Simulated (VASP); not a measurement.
# AsRh2N (alpha-NaFeO2 type (invented)) (R-3m) in VASP: notebook, part 3 of 3

VASP 6.6.1. The steps go on from the part before.

## 5. Single point, PBE

This run uses another cell than the first one, of 13.20 Å³/atom.

Contents of INCAR:

```
  ALGO = Normal
  EDIFF = 1E-6
  ENCUT = 520
  GGA = PE
  ISIF = 2
  ISMEAR = 0
  LASPH = T
  LCHARG = T
  LELF = T
  LREAL = F
  LVHAR = T
  LWAVE = F
  NBANDS = 28
  NELM = 60
  PREC = Accurate
  SIGMA = 0.1
```

Contents of KPOINTS:

```
k-points
0
Gamma
  15 15 15
```

Contents of POSCAR:

```
AsRh2N
1.0
    1.5374036332      0.8876204014      6.4484412557
   -1.5374036332      0.8876204014      6.4484412557
    0.0000000000     -1.7752408029      6.4484412557
N As Rh
1 1 2
Direct
    1.0000000000      0.0000000000      0.0000000000
    0.5000000000      0.5000000000      0.5000000000
    0.2719137012      0.2719137012      0.2719137012
    0.7280862988      0.7280862988      0.7280862988
```

Potentials or basis: VASP PAW PBE potentials, release 64 (N, As, Rh_pv).

Command:

```
$ cat potpaw_PBE.64/N/POTCAR potpaw_PBE.64/As/POTCAR potpaw_PBE.64/Rh_pv/POTCAR > POTCAR
$ mpirun -np 1 vasp_std > vasp.out
```

OUTCAR:

```text
EDIFF = 1E-6
   ENCUT = 520
   GGA = PE
   ISIF = 2
   ISMEAR = 0
   LASPH = T
   LREAL = F
   NELM = 60
   PREC = Accurate

 ion  position               nearest neighbor table
   1  0.000  0.000  0.000-   4 2.14   3 2.14   4 2.14   4 2.14   3 2.14   3 2.14
   2  0.500  0.500  0.500-   3 2.70   4 2.70   3 2.70   3 2.70   4 2.70   4 2.70
   3  0.272  0.272  0.272-   1 2.14   1 2.14   1 2.14   2 2.70   2 2.70   2 2.70   4 2.97   4 2.97
                             4 2.97
   4  0.728  0.728  0.728-   1 2.14   1 2.14   1 2.14   2 2.70   2 2.70   2 2.70   3 2.97   3 2.97
                             3 2.97

  LATTYP: Found a trigonal (rhomboedric) cell.
 ALAT       =     6.6883386978
 COS(alpha) =     0.8943257227

  Lattice vectors:

 A1 = (   1.5374036332,   0.8876204014,   6.4484412557)
 A2 = (  -1.5374036332,   0.8876204014,   6.4484412557)
 A3 = (   0.0000000000,  -1.7752408029,   6.4484412557)

Analysis of symmetry for initial positions (statically):
=====================================================================
 Subroutine PRICEL returns:
 Original cell was already a primitive cell.

 Routine SETGRP: Setting up the symmetry group for a
 trigonal (rhombohedral) supercell.

 Subroutine GETGRP returns: Found 12 space group operations
 (whereof 12 operations were pure point group operations)
 out of a pool of 12 trial point group operations.

The static configuration has the point symmetry D_3d.

Analysis of symmetry for dynamics (positions and initial velocities):
=====================================================================
 Subroutine PRICEL returns:
 Original cell was already a primitive cell.

 Routine SETGRP: Setting up the symmetry group for a
 trigonal (rhombohedral) supercell.

 Subroutine GETGRP returns: Found 12 space group operations
 (whereof 12 operations were pure point group operations)
 out of a pool of 12 trial point group operations.

The dynamic configuration has the point symmetry D_3d.

 Subroutine INISYM returns: Found 12 space group operations
 (whereof 12 operations are pure point group operations),
 and found     1 'primitive' translations

----------------------------------------------------------------------------------------

                                     Primitive cell

  volume of cell :      52.7985

  direct lattice vectors                    reciprocal lattice vectors
     1.537403633  0.887620401  6.448441256     0.325223636  0.187767954  0.051692079
    -1.537403633  0.887620401  6.448441256    -0.325223636  0.187767954  0.051692079
     0.000000000 -1.775240803  6.448441256     0.000000000 -0.375535908  0.051692079

  length of vectors
     6.688338698  6.688338698  6.688338698     0.379076891  0.379076891  0.379076891

  position of ions in fractional coordinates (direct lattice)
     0.000000000  0.000000000  0.000000000
     0.500000000  0.500000000  0.500000000
     0.271913701  0.271913701  0.271913701
     0.728086299  0.728086299  0.728086299

  ion indices of the primitive-cell ions
   primitive index   ion index
                 1           1
                 2           2
                 3           3
                 4           4
[... 23 lines left out ...]
 ===========================================

 Found    344 irreducible k-points:

 Following reciprocal coordinates:
            Coordinates               Weight
  0.000000  0.000000  0.000000      1.000000
  0.066667  0.000000  0.000000      6.000000
  0.133333  0.000000  0.000000      6.000000
  0.200000  0.000000  0.000000      6.000000
  0.266667  0.000000  0.000000      6.000000
  0.333333  0.000000  0.000000      6.000000
[... 16 lines left out ...]
  0.133333  0.133333  0.000000      6.000000
  0.200000  0.133333  0.000000     12.000000
 [... further k-points ...]
   k-points           NKPTS =    344   k-points in BZ     NKDIM =    344   number of bands    NBANDS=     28
   number of dos      NEDOS =    301   number of ions     NIONS =      4
   total plane-waves  NPLWV = 125000
   dimension x,y,z NGX =    50 NGY =   50 NGZ =   50
   dimension x,y,z NGXF=   100 NGYF=  100 NGZF=  100
   ions per type =               1   1   2
   NGX,Y,Z   is equivalent  to a cutoff of  12.43, 12.43, 12.43 a.u.
   NGXF,Y,Z  is equivalent  to a cutoff of  24.86, 24.86, 24.86 a.u.
 SYSTEM =  unknown system
   PREC   = accura    normal or accurate (medium, high low for compatibility)
   ISTART =      0    job   : 0-new  1-cont  2-samecut
   ICHARG =      2    charge: 1-file 2-atom 10-const
   ISPIN  =      1    spin polarized calculation?
   LNONCOLLINEAR =      F non collinear calculations
   LSORBIT =      F    spin-orbit coupling
   LASPH  =      T    aspherical Exc in radial PAW
   ENCUT  =  520.0 eV  38.22 Ry    6.18 a.u.  12.44 12.44 12.44*2*pi/ulx,y,z
   NELM   =     60;   NELMIN=  2; NELMDL= -5     # of ELM steps
   EDIFF  = 0.1E-05   stopping-criterion for ELM
   LREAL  =      F    real-space projection
   EDIFFG = 0.1E-04   stopping-criterion for IOM
   NSW    =      0    number of steps for IOM
   IBRION =     -1    ionic relax: 0-MD 1-quasi-New 2-CG
   NFREE  =      0    steps in history (QN), initial steepest desc. (CG)
   ISIF   =      2    stress and relaxation
   ISYM   =      2    0-nonsym 1-usesym 2-fastsym
   POTIM  = 0.5000    time-step for ionic-motion
   TEBEG  =    0.0;   TEEND  =   0.0 temperature during run
   PSTRESS=    0.0 pullay stress
   NELECT =      40.0000    total number of electrons
   NUPDOWN=      -1.0000    fix difference up-down
   EMIN   =  10.00;   EMAX   =-10.00  energy-range for DOS
   EFERMI =   0.00;   METHOD = LEGACY
   ISMEAR =     0;   SIGMA  =   0.10  broadening in eV -4-tet -1-fermi 0-gaus
   EFERMI_NEDOS =   21; number of points for ismear=-14 and -15
   IALGO  =     38    algorithm
   IMIX   =      4    mixing-type and parameters
     AMIX     =   0.40;   BMIX     =  1.00
     AMIX_MAG =   1.60;   BMIX_MAG =  1.00
  volume/ion in A,a.u.               =      13.20        89.08
  Fermi-wavevector in a.u.,A,eV,Ry     =   1.492409  2.820243 30.304034  2.227284
  Thomas-Fermi vector in A             =   2.604940
   LORBIT       =      0    0 simple, 1 ext, 2 COOP (PROOUT), +10 PAW based schemes
   GGA     = PE    functional components
   LHFCALC =     F    Hartree Fock is set to
   AEXX    =    0.0000 exact exchange contribution
   IVDW    =     0    specifies the selected vdW correction
   LEPSILON=     F    determine dielectric tensor
   LRPA    =     F    only Hartree local field effects (RPA)
 non-spin polarized calculation
 Gauss-broadening in eV      SIGMA  =   0.10
  energy-cutoff  :      520.00
  volume of cell :       52.80
 maximum number of plane-waves:      1443
 NGX is ok and might be reduce to    50
   NGX = 25   NGY = 25   NGZ = 25

 number of electron      39.9999994 magnetization

 Free energy of the ion-electron system (eV)
  ---------------------------------------------------
  ext. energy  EPLUGINS =         0.00000000
  ---------------------------------------------------
  free energy    TOTEN  =       -25.81597456 eV

  energy without entropy =      -25.80077486  energy(sigma->0) =      -25.80837471

 E-fermi :   9.7588     XC(G=0): -12.7137

 val. band max:        9.7546445935   @ k =   0.3333   0.2667   0.2000
 cond. band min:       9.7597683878   @ k =   0.4667   0.4667   0.3333
 fundamental gap:      0.0051237944
 Fermi energy:         9.7587950385

 k-point     1 :       0.0000    0.0000    0.0000
  band No.  band energies     occupation
      1     -37.0824      2.00000
      2     -36.9332      2.00000
      3     -36.8727      2.00000
      4     -36.8727      2.00000
      5     -36.8517      2.00000
      6     -36.8517      2.00000
[... 733 lines left out ...]
     27      19.6866      0.00000
     28      20.1195      0.00000

 [... further k-points ...]

------------------------ aborting loop because EDIFF is reached ----------------------------------------

  FORCE on cell =-STRESS in cart. coord.  units (eV):
  Direction    XX          YY          ZZ          XY          YZ          ZX
  --------------------------------------------------------------------------------------
  -------------------------------------------------------------------------------------
  Total        0.0389800      0.0389800      0.0474451      0.0000000     -0.0000000      0.0000000
  in kB        1.1828530      1.1828530      1.4397298      0.0000000     -0.0000000      0.0000000
  external PRESSURE =       1.2684786 kB  Pullay stress =       0.0000000 kB

 VOLUME and BASIS-vectors are now :
 -----------------------------------------------------------------------------
  energy-cutoff  :      520.00
  volume of cell :       52.80
      direct lattice vectors                 reciprocal lattice vectors
     1.537403633  0.887620401  6.448441256     0.325223636  0.187767954  0.051692079
    -1.537403633  0.887620401  6.448441256    -0.325223636  0.187767954  0.051692079
     0.000000000 -1.775240803  6.448441256     0.000000000 -0.375535908  0.051692079

 POSITION                                       TOTAL-FORCE (eV/Angst)
 -----------------------------------------------------------------------------------
      0.00000      0.00000      0.00000        -0.000000      0.000000     -0.000000
      0.00000     -0.00000      9.67266         0.000000      0.000000     -0.000000
      0.00000     -0.00000      5.26026        -0.000000      0.000000     -0.003162
      0.00000     -0.00000     14.08507        -0.000000     -0.000000      0.003162
 -----------------------------------------------------------------------------------
    total drift:                                0.000000      0.000000     -0.000000

  FREE ENERGIE OF THE ION-ELECTRON SYSTEM (eV)
  ---------------------------------------------------
  free  energy   TOTEN  =       -25.8159745612 eV

  energy  without entropy=      -25.8007748595  energy(sigma->0) =      -25.80837471
```

OSZICAR:

```text
N       E                     dE             d eps       ncg     rms          rms(c)
DAV:   1     0.404830243308E+03    0.40483E+03   -0.23719E+04 19336   0.152E+03
DAV:   2    -0.113996259692E+02   -0.41623E+03   -0.40496E+03 20980   0.446E+02
DAV:   3    -0.274306226712E+02   -0.16031E+02   -0.15689E+02 21736   0.884E+01
DAV:   4    -0.276236388711E+02   -0.19302E+00   -0.19261E+00 21172   0.982E+00
DAV:   5    -0.276256882880E+02   -0.20494E-02   -0.20492E-02 21752   0.104E+00    0.208E+01
DAV:   6    -0.268794869040E+02    0.74620E+00   -0.12463E+01 22636   0.284E+01    0.117E+01
DAV:   7    -0.258747574459E+02    0.10047E+01   -0.42814E+00 22376   0.174E+01    0.803E+00
DAV:   8    -0.258217519733E+02    0.53005E-01   -0.39669E-01 20408   0.423E+00    0.616E-01
DAV:   9    -0.258162195942E+02    0.55324E-02   -0.26890E-02 20660   0.103E+00    0.274E-01
DAV:  10    -0.258161026099E+02    0.11698E-03   -0.18376E-03 21556   0.303E-01    0.131E-01
DAV:  11    -0.258159861515E+02    0.11646E-03   -0.66684E-04 20488   0.155E-01    0.544E-02
DAV:  12    -0.258159755487E+02    0.10603E-04   -0.67365E-05 21252   0.546E-02    0.241E-02
DAV:  13    -0.258159745612E+02    0.98753E-06   -0.59489E-06 20592   0.194E-02
   1 F= -.25815975E+02 E0= -.25808375E+02  d E =-.151997E-01
```

stdout:

```text
POSCAR found type information on POSCAR N AsRh
 POSCAR found :  3 types and       4 ions
 scaLAPACK will be used
 LDA part: xc-table for (Slater+PW92), standard interpolation
 POSCAR, INCAR and KPOINTS ok, starting setup
 FFT: planning ... GRIDC
 FFT: planning ... GRID_SOFT
 FFT: planning ... GRID
 WAVECAR not read
 entering main loop
```

It took 12 min on 1 thread of Intel Xeon 6975P-C (Granite Rapids), shared host; peak memory 0.69 GiB.

Results:

```
Free energy            : -25.8160 eV
Pressure               : 0.1 GPa
Largest force          : 0.003 eV/Å
Band gap on the k mesh : zero (bands 20 and 21 overlap by 0.64 eV)
```

Forces in eV/Å, atoms in the order of the input:
```
N    0.000  0.000  0.000
As   0.000  0.000  0.000
Rh   0.000  0.000 -0.003
Rh   0.000  0.000  0.003
```

## 6. Overview

| task | cell | k mesh | cutoff (eV) | gap on the mesh (eV) | pressure (GPa) | largest force (eV/Å) |
| --- | --- | --- | --- | --- | --- | --- |
| single point | a = 5.879 Å, angles 33.6°, 4 atoms, atomic positions A | 6 × 6 × 6 | 520 | none | -0.7 | 1.67 |
| single point | a = 6.685 Å, angles 26.6°, 4 atoms, atomic positions B | 9 × 9 × 9 | 520 | none | 0.1 | - |
| relaxation of cell and atoms | relaxed from a = 5.879 Å, angles 33.6°, 4 atoms, atomic positions A | 9 × 9 × 9 | 600 | none | 0.2 | 0.02 |
| single point | a = 6.688 Å, angles 26.6°, 4 atoms, atomic positions B | 15 × 15 × 15 | 520 | none | 0.1 | - |

Alike in all rows: level PBE; potentials or basis VASP PAW PBE potentials, release 64 (N, As, Rh_pv); no spin polarisation; smearing gaussian 0.1 eV.

Caveats: some runs use coarse meshes; forces of over 1 eV/Å act on the atoms, so gaps and moduli don't describe the material at rest (at least some runs); the relaxation stopped at a loose force limit of 0.05 eV/Å, so its end isn't a converged minimum (at least some runs).

Total energies depend on the potentials used, so only differences within one code and one set of settings carry meaning.
